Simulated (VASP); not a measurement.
VASP runs on CsHgF3 (space group Pm-3m) share one base input (PBE GGA, plane waves, VASP's PBE PAW potentials (set 64)) and change the settings named in each case.

**POSCAR**
```
CsHgF3
1
    4.5954500000     0.0000000000     0.0000000000
    0.0000000000     4.5954500000     0.0000000000
    0.0000000000     0.0000000000     4.5954500000
Cs Hg F
1 1 3
Direct
  0.0000000000   0.0000000000   0.0000000000
  0.5000000000   0.5000000000   0.5000000000
  0.0000000000   0.5000000000   0.5000000000
  0.5000000000   0.0000000000   0.5000000000
  0.5000000000   0.5000000000   0.0000000000
```

**INCAR**
```
# general
SYSTEM  = CsHgF3
PREC    = Accurate
ENCUT   = 520
LREAL   = .FALSE.
LASPH   = .TRUE.

# electronic loop
EDIFF   = 1E-6
NELM    = 100
ALGO    = Normal
LMAXMIX = 6

# smearing
ISMEAR  = 0
SIGMA   = 0.05

# functional
GGA     = PE

# ions
ISIF    = 2

# output
LWAVE   = .FALSE.
LCHARG  = .FALSE.
```

### KPOINTS
```
Regular mesh
0
gamma
  5 5 5
```

POTCAR, in this order: Cs_sv Hg F (PBE.64 set). Program: vasp_std.

```
change          irreducible k-points
--------------  --------------------
base run                          10
ISYM = -1                        125
ISYM = 0                          63
ISYM = 1                          10
SYMPREC = 1E-3                    10
```
 Unless said otherwise, spin-orbit coupling is left out, though it shifts the bands of the heavy elements here.

Left out are runs that ran out of time, are held back, or changed the cell or the kind of run, fixed moments of cells without a moment, rows past the twelfth, gaps on odd meshes, pressures of charged cells and columns that move by less than the noise.

The structure comes from a computed database's CsHgF3 entry (Pm-3m); how it stands against other phases isn't given here. The cell was not relaxed at this level.
